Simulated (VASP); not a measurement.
VASP ran on this input.

POSCAR:
```
Pt
1
    0.0000000000     1.9992000000     1.9992000000
    1.9992000000     0.0000000000     1.9992000000
    1.9992000000     1.9992000000     0.0000000000
Pt
1
Direct
  0.0000000000   0.0000000000   0.0000000000
```

### KPOINTS
```
Automatic mesh
0
Gamma
12 12 12
0 0 0
```

INCAR:
```
SYSTEM = Pt
PREC = Accurate
ENCUT = 400
EDIFF = 1E-6
NELM = 100
ALGO = Normal
LREAL = .FALSE.
LASPH = .TRUE.
ISMEAR = 1
SIGMA = 0.1
LMAXMIX = 6
LWAVE = .FALSE.
LCHARG = .FALSE.
ISIF = 2
METAGGA = R2SCAN
LEPSILON = .TRUE.
```

POTCAR, in this order: Pt (PBE.64 set). Program: vasp_std.

Output of the run:

standard output:
```
 POSCAR found type information on POSCAR Pt
 POSCAR found :  1 types and       1 ions
 Reading from existing POTCAR
 Reading from existing POTCAR

 -----------------------------------------------------------------------------
|                                                                             |
|               ----> ADVICE to this user running VASP <----                  |
|                                                                             |
|     You enforced a specific xc type in the INCAR file but a different       |
|     type was found in the POTCAR file.                                      |
|     I HOPE YOU KNOW WHAT YOU ARE DOING!                                     |
|                                                                             |
 -----------------------------------------------------------------------------

 LDA part: xc-table for (None), standard interpolation
 POSCAR, INCAR and KPOINTS ok, starting setup
 WAVECAR not read
 entering main loop
       N       E                     dE             d eps       ncg     rms          rms(c)
DAV:   1    -0.230418127593E+02   -0.23042E+02   -0.47611E+03  1504   0.831E+02
DAV:   2    -0.545499563370E+02   -0.31508E+02   -0.29421E+02  1361   0.156E+02
DAV:   3    -0.548493747733E+02   -0.29942E+00   -0.29880E+00  1599   0.150E+01
DAV:   4    -0.548504507847E+02   -0.10760E-02   -0.10760E-02  1479   0.927E-01
DAV:   5    -0.548504591737E+02   -0.83889E-05   -0.83888E-05  1456   0.764E-02    0.113E+01
DAV:   6    -0.514738786086E+02    0.33766E+01   -0.30074E+00  1341   0.159E+01    0.586E+00
DAV:   7    -0.514845166909E+02   -0.10638E-01   -0.24750E-02  1323   0.131E+00    0.331E+00
DAV:   8    -0.514837145067E+02    0.80218E-03   -0.57757E-03  1375   0.835E-01    0.585E-02
DAV:   9    -0.514838391044E+02   -0.12460E-03   -0.11155E-04  1727   0.109E-01    0.298E-02
DAV:  10    -0.514838629627E+02   -0.23858E-04   -0.49278E-05  1386   0.792E-02    0.520E-03
DAV:  11    -0.514838628455E+02    0.11722E-06   -0.40606E-06  1398   0.183E-02
   1 F= -.51483863E+02 E0= -.51483248E+02  d E =-.184519E-02

 -----------------------------------------------------------------------------
|                                                                             |
|     EEEEEEE  RRRRRR   RRRRRR   OOOOOOO  RRRRRR      ###     ###     ###     |
|     E        R     R  R     R  O     O  R     R     ###     ###     ###     |
|     E        R     R  R     R  O     O  R     R     ###     ###     ###     |
|     EEEEE    RRRRRR   RRRRRR   O     O  RRRRRR       #       #       #      |
|     E        R   R    R   R    O     O  R   R                               |
|     E        R    R   R    R   O     O  R    R      ###     ###     ###     |
|     EEEEEEE  R     R  R     R  OOOOOOO  R     R     ###     ###     ###     |
|                                                                             |
|     You have switched on METAGGA and linear-response routines. This         |
|     combination is currently not supported. If you have selected            |
|     LEPSILON=.TRUE., you can try using LCALCEPS=.TRUE. instead. In all      |
|     other cases, VASP will stop. SOOO sorry...                              |
|                                                                             |
|       ---->  I REFUSE TO CONTINUE WITH THIS SICK JOB ... BYE!!! <----       |
|                                                                             |
 -----------------------------------------------------------------------------
```

### Question
From input and log, find the fault in this run and mend it.

### Answer
The cause: LEPSILON was set with a meta-GGA. VASP stops with an error: You have switched on METAGGA and linear-response routines. This combination is currently not supported. If you have selected LEPSILON=.TRUE., you can try using LCALCEPS=.TRUE. instead. In all other cases, VASP will stop. SOOO sorry... ----> I REFUSE TO CONTINUE WITH THIS SICK JOB ... BYE!!! <---- To mend it, remove LEPSILON: Pt is a metal, so it has no finite static dielectric constant to compute, and LCALCEPS would not help either. For an insulator, use a GGA with LEPSILON, or finite fields (LCALCEPS) with the meta-GGA. The plain static run on this cell (PBE GGA, plane waves, VASP's PBE PAW potentials (set 64)) converges, and its OSZICAR ends with
```
   1 F= -.60945944E+01 E0= -.60939170E+01  d E =-.203214E-02
```

The compound is Pt in the fcc structure. The cell was not relaxed at this level.
